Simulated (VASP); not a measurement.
All values below come from PBE GGA, VASP's PBE PAW potentials (set 64) (plane waves; VASP 6.6.1).

VASP input:

INCAR:
```
NELM  =  100   ! most electronic steps
LMAXMIX  =  6
ISMEAR  =  0   ! Gaussian
LREAL  =  .FALSE.   ! projection in real space or not
SYSTEM  =  Au
EDIFF  =  1E-7   ! SCF stop (eV)
LORBIT  =  11   ! lm-projected
LCHARG  =  .FALSE.
GGA  =  PE   ! PBE
ALGO  =  Normal   ! blocked Davidson
SIGMA  =  0.05
LWAVE  =  .FALSE.
LASPH  =  .TRUE.   ! aspherical one-centre terms
ICHARG  =  11
ENCUT  =  520
PREC  =  Accurate
```

File KPOINTS:
```
k-points along high-symmetry lines
15
Line-mode
Reciprocal
  0.000000   0.000000   0.000000 ! GAMMA
  0.500000   0.000000   0.500000 ! X

  0.500000   0.000000   0.500000 ! X
  0.625000   0.250000   0.625000 ! U

  0.375000   0.375000   0.750000 ! K
  0.000000   0.000000   0.000000 ! GAMMA

  0.000000   0.000000   0.000000 ! GAMMA
  0.500000   0.500000   0.500000 ! L

  0.500000   0.500000   0.500000 ! L
  0.500000   0.250000   0.750000 ! W

  0.500000   0.250000   0.750000 ! W
  0.500000   0.000000   0.500000 ! X
```

POSCAR:
```
Au
1
    0.0000000000     2.0772502327     2.0772502327
    2.0772502327     0.0000000000     2.0772502327
    2.0772502327     2.0772502327     0.0000000000
Au
1
Direct
  0.0000000000   0.0000000000   0.0000000000
```

POTCAR, in this order: Au (PBE.64 set). Program: vasp_std. Read from the step before: CHGCAR.

Output

**OSZICAR**
```
       N       E                     dE             d eps       ncg     rms          rms(c)
DAV:   1     0.457149051255E+02    0.45715E+02   -0.58086E+03  1724   0.108E+03
DAV:   2    -0.296546674235E+01   -0.48680E+02   -0.44955E+02  1694   0.199E+02
DAV:   3    -0.338680971415E+01   -0.42134E+00   -0.42101E+00  1986   0.193E+01
DAV:   4    -0.338799673440E+01   -0.11870E-02   -0.11870E-02  1754   0.105E+00
DAV:   5    -0.338800638098E+01   -0.96466E-05   -0.96465E-05  1934   0.911E-02
DAV:   6    -0.338800647793E+01   -0.96946E-07   -0.96818E-07  1795   0.833E-03
   1 F= -.33880065E+01 E0= -.33879691E+01  d E =-.747159E-04
```

OUTCAR:
```
 val. band max:        9.5227702058   @ k =   0.5000   0.4286   0.5714

 cond. band min:       9.6686145936   @ k =   0.2946   0.2946   0.5893



 k-point     1 :       0.0000    0.0000    0.0000
  band No.  band energies     occupation
      1      -0.6793      2.00000
      2       4.2226      2.00000
      3       4.2226      2.00000
      4       4.2226      2.00000
      5       5.6071      2.00000
      6       5.6071      2.00000
      7      23.2320      0.00000
      8      26.9400      0.00000
      9      26.9400      0.00000

 k-point     2 :       0.0357    0.0000    0.0357
  band No.  band energies     occupation
      1      -0.6222      2.00000
      2       4.1942      2.00000
      3       4.2474      2.00000
      4       4.2474      2.00000
      5       5.5770      2.00000
      6       5.6193      2.00000
      7      23.2971      0.00000
      8      26.7165      0.00000
      9      26.8949      0.00000

 k-point     3 :       0.0714    0.0000    0.0714
  band No.  band energies     occupation
      1      -0.4525      2.00000
      2       4.1115      2.00000
      3       4.3213      2.00000
      4       4.3213      2.00000
      5       5.4896      2.00000
      6       5.6554      2.00000
      7      23.4882      0.00000
      8      26.2134      0.00000
      9      26.7341      0.00000

 k-point     4 :       0.1071    0.0000    0.1071
  band No.  band energies     occupation
      1      -0.1747      2.00000
      2       3.9810      2.00000
      3       4.4432      2.00000
      4       4.4432      2.00000
      5       5.3540      2.00000
      6       5.7139      2.00000
      7      23.7927      0.00000
      8      25.6693      0.00000
      9      26.3932      0.00000

 k-point     5 :       0.1429    0.0000    0.1429
  band No.  band energies     occupation
      1       0.2018      2.00000
      2       3.8124      2.00000
      3       4.6114      2.00000
      4       4.6114      2.00000
...
```

Gold is a metal with no band gap: the "val. band max" and "cond. band min" above are only the highest filled and lowest empty levels at the sampled k-points, and bands cross the Fermi level between these points. The density is held fixed in this step, so its total energy and stress have no physical meaning. Unless said otherwise, spin-orbit coupling is left out, though it shifts the bands of the heavy elements here.

The compound is Au in the fcc structure. It was relaxed first, which changed the volume by +6 %.
